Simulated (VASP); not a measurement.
# MoN (relaxed from the rocksalt structure, space group Fm-3m): computed properties

Method: PBEsol GGA, VASP's PBE PAW potentials (set 64) (plane waves; VASP).

| Property | Result |
|---|---|
| space group | Fm-3m (225) |
| cell | a = b = c = 4.294 Å, α = β = γ = 90.00° |
| volume per atom | 9.90 Å³/atom |
| band gap (over mesh and band path) | none (metal, semimetal or under 0.01 eV) |
| Hill bulk modulus | 3600 kbar |
| Hill shear modulus | 66.1 GPa |
| Poisson's ratio | 0.413 |
| density | 9.22 g/cm³ |
| optical Γ-point spectrum | 142 (×3) cm⁻¹ |
| C11 | 713 GPa |
| C12 | 184 GPa |
| C44 | 11.9 GPa |

```cif
data_Mo4N4
_chemical_formula_sum 'N4 Mo4'
_space_group_name_H-M_alt 'Fm-3m'
_space_group_IT_number 225
_space_group_name_Hall '-F 4 2 3'
_cell_length_a 4.29395
_cell_length_b 4.29395
_cell_length_c 4.29395
_cell_angle_alpha 90.000
_cell_angle_beta 90.000
_cell_angle_gamma 90.000
loop_
_atom_site_label
_atom_site_type_symbol
_atom_site_symmetry_multiplicity
_atom_site_Wyckoff_symbol
_atom_site_fract_x
_atom_site_fract_y
_atom_site_fract_z
_atom_site_occupancy
N1 N 4 a 0.00000 0.00000 0.00000 1
Mo1 Mo 4 b 0.50000 0.50000 0.50000 1
```
(The calculation used a cell of 2 atoms; values per cell refer to that cell.)

Finite-difference elastic constants of metals are sensitive to mesh and smearing; shear constants can be off by tens of GPa.

The structure was generated: MoN was put into the rocksalt type (Fm-3m), which need not be its known phase. It was relaxed first, which changed the volume by +12 %. Symmetry was kept, so distortions that lower it aren't found. The electron count is odd and the run is not spin-polarised, which forces a metal.
